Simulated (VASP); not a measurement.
All values below come from PBE GGA with D3 dispersion (Becke-Johnson damping), VASP's PBE PAW potentials (set 64) (plane waves; VASP 6.6.1).

The input files of a VASP run:

**KPOINTS**
```
Automatic mesh
0
Gamma
5 5 1
0 0 0
```

File POSCAR:
```
MoS2 on Ru
1
    5.4732800000     0.0000000000     0.0000000000
   -2.7366400000     4.7400000000     0.0000000000
    0.0000000000     0.0000000000    27.4934000000
Ru Mo S
16 3 6
Direct
  0.3334649252   0.1684512791   0.2872540059
  0.3357975517   0.1703954606   0.4381863507
  0.1666670000   0.3333330000   0.3607650444
  0.1666670000   0.3333330000   0.5121921215
  0.3315487209   0.6650146461   0.2872540059
  0.3296045394   0.6654030912   0.4381863507
  0.1675193750   0.8343541283   0.3611324455
  0.1667791453   0.8477604656   0.5125591530
  0.8349853539   0.1665350748   0.2872540059
  0.8345969088   0.1642024483   0.4381863507
  0.6668357533   0.3324806250   0.3611324455
  0.6809823203   0.3332208547   0.5125591530
  0.8333330000   0.6666670000   0.2869825759
  0.8333330000   0.6666670000   0.4376208606
  0.6656458717   0.8331642467   0.3611324455
  0.6522395344   0.8190176797   0.5125591530
  0.4995053055   0.3326053683   0.6519619583
  0.8331000628   0.0004946945   0.6519619583
  0.1673946317   0.6668999372   0.6519619583
  0.5007363774   0.6668722236   0.7087698150
  0.5027040639   0.6686561183   0.5936904041
  0.8331277764   0.3338641538   0.7087698150
  0.8313438817   0.3340479456   0.5936904041
  0.1661358462   0.9992636226   0.7087698150
  0.1659520544   0.9972959361   0.5936904041
```

**INCAR**
```
SYSTEM=MoS2 on Ru
PREC=Normal; ENCUT=350; LREAL=Auto
LASPH=.TRUE.; SYMPREC=1E-4
EDIFF=1E-6; NELM=100; NELMIN=4
ALGO=Normal; LMAXMIX=4
ISMEAR=1; SIGMA=0.1
GGA=PE; IVDW=12
LWAVE=.FALSE.; LCHARG=.FALSE.; LORBIT=11
LVHAR=.TRUE.
DIPOL=0.5 0.5 0.5
LDIPOL=.TRUE.; IDIPOL=3
```

POTCAR, in this order: Ru Mo S (PBE.64 set). Program: vasp_std. Read from the step before: WAVECAR.

The run wrote:

File OSZICAR:
```
       N       E                     dE             d eps       ncg     rms          rms(c)
DAV:   1    -0.206120940818E+03   -0.20612E+03   -0.12588E-03  1684   0.122E-01    0.138E-01
DAV:   2    -0.206175621814E+03   -0.54681E-01   -0.21105E-01  1988   0.160E+00    0.170E+00
DAV:   3    -0.206121081100E+03    0.54541E-01   -0.18936E-01  2012   0.159E+00    0.209E-01
DAV:   4    -0.206120596747E+03    0.48435E-03   -0.46806E-03  1612   0.226E-01    0.311E-02
DAV:   5    -0.206120627170E+03   -0.30423E-04   -0.40592E-04  1508   0.785E-02    0.327E-02
DAV:   6    -0.206120612584E+03    0.14586E-04   -0.13777E-04  1468   0.481E-02    0.138E-02
DAV:   7    -0.206120611168E+03    0.14159E-05   -0.31824E-05  1548   0.213E-02    0.859E-03
DAV:   8    -0.206120610099E+03    0.10685E-05   -0.72346E-06  1220   0.106E-02    0.219E-03
DAV:   9    -0.206120610140E+03   -0.40935E-07   -0.64561E-07   812   0.290E-03
   1 F= -.21822066E+03 E0= -.21822276E+03  d E =0.628956E-02
```

**OUTCAR**
```
------------------------ aborting loop because EDIFF is reached ----------------------------------------
 Edisp (eV)  -12.10005
  FORCE on cell =-STRESS in cart. coord.  units (eV):
  Direction    XX          YY          ZZ          XY          YZ          ZX
  --------------------------------------------------------------------------------------
  Total     -18.87980   -18.87980    -1.92106     0.00000     0.00000     0.00000
  in kB     -42.40855   -42.40856    -4.31515     0.00000     0.00000     0.00000
  external pressure =      -29.71 kB  Pullay stress =        0.00 kB
  volume of cell :      713.27
      direct lattice vectors                 reciprocal lattice vectors
     5.473280000  0.000000000  0.000000000     0.182705800  0.105485232  0.000000000
    -2.736640000  4.740000000  0.000000000     0.000000000  0.210970464  0.000000000
     0.000000000  0.000000000 27.493400000     0.000000000  0.000000000  0.036372366
 POSITION                                       TOTAL-FORCE (eV/Angst)
 -----------------------------------------------------------------------------------
      1.36416      0.79846      7.89759         0.002445     -0.008693      0.031021
      1.37160      0.80767     12.04723        -0.016207      0.012986     -0.003444
      0.00000      1.58000      9.91866         0.000000     -0.000000      0.016388
      0.00000      1.58000     14.08190         0.000000     -0.000000     -0.010145
     -0.00525      3.15217      7.89759         0.006306      0.006463      0.031021
     -0.01695      3.15401     12.04723        -0.003143     -0.020529     -0.003444
     -1.36645      3.95484      9.92876        -0.002758     -0.001327     -0.005190
     -1.40719      4.01838     14.09199         0.000254      0.008635      0.024663
      4.11436      0.78938      7.89759        -0.008750      0.002229      0.031021
      4.11862      0.77832     12.04723         0.019350      0.007543     -0.003444
      2.73990      1.57596      9.92876         0.000230      0.003052     -0.005190
      2.81530      1.57947     14.09199         0.007351     -0.004537      0.024663
      2.73664      3.16000      7.89013         0.000000     -0.000000      0.013603
      2.73664      3.16000     12.03169         0.000000     -0.000000     -0.013070
      1.36320      3.94920      9.92876         0.002529     -0.001725     -0.005190
      1.32853      3.88214     14.09199        -0.007605     -0.004098      0.024663
      1.82371      1.57655     17.92465        -0.013336      0.007354     -0.050476
      4.55844      0.00234     17.92465         0.013037      0.007872     -0.050476
     -0.90887      3.16111     17.92465         0.000299     -0.015226     -0.050476
      0.91568      3.16097     19.48649        -0.006435     -0.013478     -0.009369
      0.92157      3.16943     16.32257         0.000127     -0.007170      0.010536
      3.64628      1.58252     19.48649         0.014890      0.001166     -0.009369
      3.63601      1.58339     16.32257         0.006146      0.003695      0.010536
     -1.82532      4.73651     19.48649        -0.008455      0.012312     -0.009369
     -1.82094      4.72718     16.32257        -0.006273      0.003475      0.010536
 -----------------------------------------------------------------------------------
    total drift:                               -0.000014      0.000027      0.005744
  FREE ENERGIE OF THE ION-ELECTRON SYSTEM (eV)
  ---------------------------------------------------
  free  energy   TOTEN  =      -218.2206589092 eV

  energy  without entropy=     -218.2269484733  energy(sigma->0) =     -218.22275543

 total charge

# of ion       s       p       d       tot
------------------------------------------
    1        0.608   0.588   6.563   7.759
    2        0.638   0.826   6.605   8.069
    3        0.642   0.834   6.598   8.074
    4        0.590   0.625   6.651   7.866
    5        0.608   0.588   6.563   7.759
    6        0.638   0.826   6.605   8.069
    7        0.639   0.828   6.597   8.065
    8        0.600   0.710   6.652   7.963
    9        0.608   0.588   6.563   7.759
   10        0.638   0.826   6.605   8.069
   11        0.639   0.828   6.597   8.065
   12        0.600   0.710   6.652   7.963
   13        0.602   0.583   6.556   7.741
   14        0.638   0.825   6.599   8.062
   15        0.639   0.828   6.597   8.065
   16        0.600   0.710   6.652   7.963
   17        0.410   0.588   4.440   5.438
   18        0.410   0.588   4.440   5.438
   19        0.410   0.588   4.440   5.438
   20        1.364   2.332   0.000   3.696
   21        1.343   2.338   0.000   3.682
   22        1.364   2.332   0.000   3.696
   23        1.343   2.338   0.000   3.682
   24        1.364   2.332   0.000   3.696
   25        1.343   2.338   0.000   3.682
--------------------------------------------------
tot         19.281  27.502 118.976 165.759
```
(Selected blocks of OUTCAR.)

This is a static run: the electronic loop converged, the atoms were not moved, and forces of up to 0.05 eV/Å remain.

The cell is a stack of two materials on one in-plane lattice, with the Ru slab stretched to fit MoS2, so the in-plane stress is not that of relaxed Ru.
